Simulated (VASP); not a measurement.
Method: PBE GGA, VASP's PBE PAW potentials (set 64) (plane waves; VASP).

A VASP calculation is set up with these files.

INCAR:
```
SYSTEM = HgTe
PREC = Accurate; ENCUT = 500; LREAL = .FALSE.
LASPH = .TRUE.
EDIFF = 1E-6; NELM = 100; ALGO = Normal
LMAXMIX = 6
ISMEAR = 1; SIGMA = 0.1
GGA = PE
IBRION = 2; NSW = 40; ISIF = 3
EDIFFG = -0.02; PSTRESS = 100
LWAVE = .FALSE.; LCHARG = .FALSE.
```

### KPOINTS
```
Regular mesh
0
Gamma
 10 10 10
0 0 0
```

POSCAR:
```
HgTe
1
   -0.0000000000     3.1320884221     3.1320884221
    3.1320884221     0.0000000000     3.1320884221
    3.1320884221     3.1320884221     0.0000000000
Hg Te
1 1
Direct
  0.0000000000   0.0000000000   0.0000000000
  0.2500000000   0.2500000000   0.2500000000
```

POTCAR, in this order: Hg Te (PBE.64 set). Program: vasp_std.

What VASP printed:

OUTCAR:
```
 ion  position               nearest neighbor table
   1  0.000  0.000  0.000-   2 2.71   2 2.71   2 2.71   2 2.71
   2  0.250  0.250  0.250-   1 2.71   1 2.71   1 2.71   1 2.71
  LATTYP: Found a face centered cubic cell.
 ALAT       =     6.2641768442
 Subroutine PRICEL returns:
 Original cell was already a primitive cell.
 Subroutine GETGRP returns: Found 24 space group operations
The static configuration has the point symmetry T_d .
The dynamic configuration has the point symmetry T_d .
 Subroutine INISYM returns: Found 24 space group operations
 Subroutine IBZKPT returns following result:
 Found     47 irreducible k-points:

 Following reciprocal coordinates:
            Coordinates               Weight
  0.000000  0.000000  0.000000      1.000000
  0.100000  0.000000  0.000000      8.000000
  0.200000  0.000000  0.000000      8.000000
  0.300000  0.000000  0.000000      8.000000
  0.400000  0.000000  0.000000      8.000000
  0.500000  0.000000  0.000000      4.000000
  0.100000  0.100000  0.000000      6.000000
  0.200000  0.100000  0.000000     24.000000
  0.300000  0.100000  0.000000     24.000000
...
```

OSZICAR:
```
       N       E                     dE             d eps       ncg     rms          rms(c)
DAV:   1     0.108215179329E+03    0.10822E+03   -0.81380E+03  1230   0.117E+03
DAV:   2     0.552469872378E+00   -0.10766E+03   -0.10241E+03  1342   0.271E+02
DAV:   3    -0.352869800247E+01   -0.40812E+01   -0.40661E+01  1522   0.552E+01
DAV:   4    -0.356615358609E+01   -0.37456E-01   -0.37448E-01  1640   0.488E+00
DAV:   5    -0.356634528906E+01   -0.19170E-03   -0.19170E-03  1497   0.289E-01    0.984E+00
DAV:   6    -0.334677004445E+01    0.21958E+00   -0.52828E-01  1397   0.113E+01    0.746E+00
DAV:   7    -0.333693870115E+01    0.98313E-02   -0.13916E-01  1395   0.311E+00    0.237E+00
DAV:   8    -0.333543840681E+01    0.15003E-02   -0.16744E-02  1262   0.182E+00    0.730E-01
DAV:   9    -0.333545827739E+01   -0.19871E-04   -0.98142E-04  1367   0.393E-01    0.203E-01
DAV:  10    -0.333548513621E+01   -0.26859E-04   -0.10792E-04  1398   0.101E-01    0.583E-02
DAV:  11    -0.333550078365E+01   -0.15647E-04   -0.46351E-05  1302   0.695E-02    0.499E-02
DAV:  12    -0.333549821744E+01    0.25662E-05   -0.60849E-06  1387   0.315E-02    0.203E-02
DAV:  13    -0.333549780184E+01    0.41560E-06   -0.25697E-06  1420   0.115E-02
   1 F= 0.49999751E+00 E0= 0.49993864E+00  d E =0.499998E+00
```

### OUTCAR
```
------------------------ aborting loop because EDIFF is reached ----------------------------------------
  FORCE on cell =-STRESS in cart. coord.  units (eV):
  Direction    XX          YY          ZZ          XY          YZ          ZX
  --------------------------------------------------------------------------------------
  Total        3.7984783      3.7984783      3.7984783     -0.0000000      0.0000000     -0.0000000
  in kB       99.0348831     99.0348831     99.0348831     -0.0000000      0.0000000     -0.0000000
  external PRESSURE =      -0.9651169 kB  Pullay stress =     100.0000000 kB
  volume of cell :       61.45
      direct lattice vectors                 reciprocal lattice vectors
     0.000000000  3.132088422  3.132088422    -0.159637894  0.159637894  0.159637894
     3.132088422  0.000000000  3.132088422     0.159637894 -0.159637894  0.159637894
     3.132088422  3.132088422  0.000000000     0.159637894  0.159637894 -0.159637894
 POSITION                                       TOTAL-FORCE (eV/Angst)
 -----------------------------------------------------------------------------------
      0.00000      0.00000      0.00000        -0.000000     -0.000000     -0.000000
      1.56604      1.56604      1.56604         0.000000      0.000000      0.000000
 -----------------------------------------------------------------------------------
    total drift:                               -0.000000     -0.000000     -0.000000
  FREE ENERGIE OF THE ION-ELECTRON SYSTEM (eV)
  ---------------------------------------------------
  free  energy   TOTEN  =        -3.3354978018 eV

  energy  without entropy=       -3.3356743871  energy(sigma->0) =       -3.33555666
  enthalpy is  TOTEN    =         0.4999975052 eV   P V=        3.8354953070

 reached required accuracy - stopping structural energy minimisation
```
(Selected blocks of OUTCAR.)

The compound is HgTe in the zinc blende structure. It was relaxed first under an external pressure of 10 GPa. At this pressure the zinc blende phase is hypothetical: real HgTe has already transformed to denser structures, which a relaxation that keeps the symmetry of this two-atom cell can't reach.
